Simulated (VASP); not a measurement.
# SnPbO₃ in VASP 6.6.1, single-point calculation

INCAR

```
NSW = 0
PREC = Low
SIGMA = 0.02
LCHARG = .FALSE.
NELM = 120
ALGO = Conjugate
ISIF = 2
ENCUT = 520
LREAL = .FALSE.
LWAVE = .FALSE.
LASPH = .TRUE.
EDIFF = 1E-7
NBANDS = 31
ISMEAR = -1
IBRION = -1
GGA = PE
```

KPOINTS

```
KPOINTS created by Atomic Simulation Environment
0
Gamma
6 6 6
0 0 0
```

POSCAR

```
Pb Sn O
 1.0000000000000000
     4.0755601958636696    0.0000000000000000   -0.0000000000000000
     0.0000000000000000    4.0755601958636696    0.0000000000000000
    -0.0000000000000000    0.0000000000000000    4.0755601958636696
 Pb  Sn  O
   1   1   3
Cartesian
  0.0000000000000000 -0.0000000000000000  0.0000000000000000
  2.0377800979318348  2.0377800979318348  2.0377800979318348
  2.0377800979318348  2.0377800979318348 -0.0000000000000000
  2.0377800979318348  0.0000000000000000  2.0377800979318348
 -0.0000000000000000  2.0377800979318348  2.0377800979318348
```

The recommended PBE PAW datasets give the neutral cell 46 valence electrons.

Command

```
mpirun -np 1 vasp_std
```

OSZICAR

```
N       E                     dE             d eps       ncg     rms           ort
DAV:   1     0.569981213200E+03    0.56998E+03   -0.23658E+04   620   0.230E+03
DAV:   2     0.480457790013E+02   -0.52194E+03   -0.48971E+03   620   0.573E+02
DAV:   3    -0.308818846510E+02   -0.78928E+02   -0.76573E+02   620   0.206E+02
DAV:   4    -0.345210795865E+02   -0.36392E+01   -0.36231E+01   620   0.474E+01
DAV:   5    -0.346477418672E+02   -0.12666E+00   -0.12664E+00   620   0.947E+00
SDA:   6    -0.176289739939E+02    0.17019E+02   -0.12664E+00   620   0.576E+02   0.000E+00
CGA:   7    -0.274929954392E+02   -0.98640E+01   -0.98062E+01   620   0.431E+01  -0.544E+00
CGA:   8    -0.283605451003E+02   -0.86755E+00   -0.86776E+00   620   0.160E+01  -0.114E-01
CGA:   9    -0.287839059132E+02   -0.42336E+00   -0.42556E+00   620   0.470E+00  -0.257E-01
CGA:  10    -0.288961757459E+02   -0.11227E+00   -0.11234E+00   620   0.114E+00  -0.145E-02
CGA:  11    -0.289215247651E+02   -0.25349E-01   -0.25346E-01   620   0.134E-01   0.227E-03
CGA:  12    -0.289247797496E+02   -0.32550E-02   -0.32559E-02   620   0.350E-02  -0.279E-04
CGA:  13    -0.289255310264E+02   -0.75128E-03   -0.75126E-03   620   0.557E-03   0.959E-05
CGA:  14    -0.289256963061E+02   -0.16528E-03   -0.16483E-03   620   0.136E-03   0.553E-05
CGA:  15    -0.289257378280E+02   -0.41522E-04   -0.41598E-04   620   0.442E-04  -0.946E-06
CGA:  16    -0.289257499804E+02   -0.12152E-04   -0.12125E-04   620   0.144E-04   0.584E-06
CGA:  17    -0.289257553499E+02   -0.53695E-05   -0.54609E-05   620   0.608E-05  -0.649E-06
CGA:  18    -0.289257570195E+02   -0.16696E-05   -0.16593E-05   620   0.227E-05   0.275E-06
CGA:  19    -0.289257578987E+02   -0.87915E-06   -0.89519E-06   620   0.110E-05  -0.127E-06
SDA:  20    -0.289257582486E+02   -0.34989E-06   -0.44683E-06   620   0.920E-06  -0.593E-06
SDA:  21    -0.289257583526E+02   -0.10400E-06   -0.13537E-06   620   0.166E-06   0.234E-06
SDA:  22    -0.289257583837E+02   -0.31166E-07   -0.34831E-07   620   0.672E-07   0.630E-07
   1 F= -.28925758E+02 E0= -.28925758E+02  d E =-.100037E-12
```

From OUTCAR

```
k-points           NKPTS =     20   k-points in BZ     NKDIM =     20   number of bands    NBANDS=     31

   NELECT =      46.0000    total number of electrons

   dimension x,y,z NGX =    24 NGY =   24 NGZ =   24
   dimension x,y,z NGXF=    24 NGYF=   24 NGZF=   24

  energy-cutoff  :      520.00
  volume of cell :       67.70
      direct lattice vectors                 reciprocal lattice vectors
     4.075560196  0.000000000  0.000000000     0.245365042  0.000000000  0.000000000
     0.000000000  4.075560196  0.000000000     0.000000000  0.245365042  0.000000000
     0.000000000  0.000000000  4.075560196     0.000000000  0.000000000  0.245365042

 k-points in reciprocal lattice and weights: KPOINTS created by Atomic Simulation Env
   0.00000000  0.00000000  0.00000000       0.005
   0.16666667  0.00000000  0.00000000       0.028
   0.33333333  0.00000000  0.00000000       0.028
   0.50000000  0.00000000  0.00000000       0.014
   0.16666667  0.16666667  0.00000000       0.056
   0.33333333  0.16666667  0.00000000       0.111
   0.50000000  0.16666667  0.00000000       0.056
   0.33333333  0.33333333  0.00000000       0.056
   ...

 E-fermi :   6.8869

 k-point     1 :       0.0000    0.0000    0.0000
  band No.  band energies     occupation
      1     -14.3240      2.00000
      2     -14.3240      2.00000
      3     -13.3771      2.00000
      4     -13.3771      2.00000
      5     -13.3771      2.00000
      6     -11.9220      2.00000
      7      -9.2498      2.00000
      8      -9.2498      2.00000
      9      -9.0589      2.00000
     10      -9.0589      2.00000
     11      -9.0589      2.00000
     12      -8.2500      2.00000
     13      -8.2500      2.00000
     14       0.4463      2.00000
     15       1.1078      2.00000
     16       1.1078      2.00000
     17       1.1078      2.00000
     18       5.0023      2.00000
     19       5.0023      2.00000
     20       5.0023      2.00000
     21       5.2653      2.00000
     22       5.2653      2.00000
     23       5.2653      2.00000
     24       7.8166      0.00000
     25      13.3889      0.00000
     26      13.3889      0.00000
     27      13.3889      0.00000
     28      16.1181      0.00000
     29      16.1182      0.00000
     30      18.9627      0.00000
     31      18.9630      0.00000

 k-point     2 :       0.1667    0.0000    0.0000
  band No.  band energies     occupation
      1     -14.3222      2.00000
      2     -14.2419      2.00000
      3     -13.3819      2.00000
      4     -13.3819      2.00000
      5     -13.3767      2.00000
      6     -11.7990      2.00000
      7      -9.3077      2.00000
      8      -9.2220      2.00000
      9      -9.0677      2.00000
     10      -9.0677      2.00000
     11      -9.0590      2.00000
     12      -8.5501      2.00000
     13      -8.2833      2.00000
     14      -0.0035      2.00000
     15       1.2350      2.00000
     16       1.2350      2.00000
     17       1.5713      2.00000
     18       4.9449      2.00000
     19       4.9449      2.00000
     20       4.9827      2.00000
     21       5.2046      2.00000
     22       5.2604      2.00000
     23       5.2604      2.00000
     24       8.6858      0.00000
     25      12.1426      0.00000
     26      13.0806      0.00000
     27      13.0806      0.00000
     28      16.4982      0.00000
     29      17.2270      0.00000
     30      18.6706      0.00000
     31      18.6818      0.00000

 ...

  Total        2.4870511      2.4870511      2.4870511     -0.0000000      0.0000000      0.0000000
  in kB       58.8617762     58.8617762     58.8617762     -0.0000000      0.0000000      0.0000000
  external PRESSURE =      58.8617762 kB  Pullay stress =       0.0000000 kB

 POSITION                                       TOTAL-FORCE (eV/Angst)
 -----------------------------------------------------------------------------------
      0.00000      0.00000      0.00000         0.000000      0.000000      0.000000
      2.03778      2.03778      2.03778         0.000000      0.000000      0.000000
      2.03778      2.03778      0.00000         0.000000      0.000000      0.000000
      2.03778      0.00000      2.03778         0.000000      0.000000      0.000000
      0.00000      2.03778      2.03778         0.000000      0.000000      0.000000
 -----------------------------------------------------------------------------------
    total drift:                                0.000000      0.000000      0.000000

  FREE ENERGIE OF THE ION-ELECTRON SYSTEM (eV)
  ---------------------------------------------------
  free  energy   TOTEN  =       -28.9257583837 eV

  energy  without entropy=      -28.9257583837  energy(sigma->0) =      -28.92575838
```

It converged. Results: gap between bands v and c on the k mesh 1.47 eV; least direct gap on the k mesh 2.55 eV; pressure 5.9 GPa. Band v is the last that the valence electrons fill when counted band by band, and c is the next.

On sound settings PBE gives a gap of 1.47 eV on its mesh and a pressure of 5.9 GPa for the intended cell.

The run took about 25 s on one core of a shared host (Intel Xeon Platinum 8488C) and held 0.18 GiB at most.
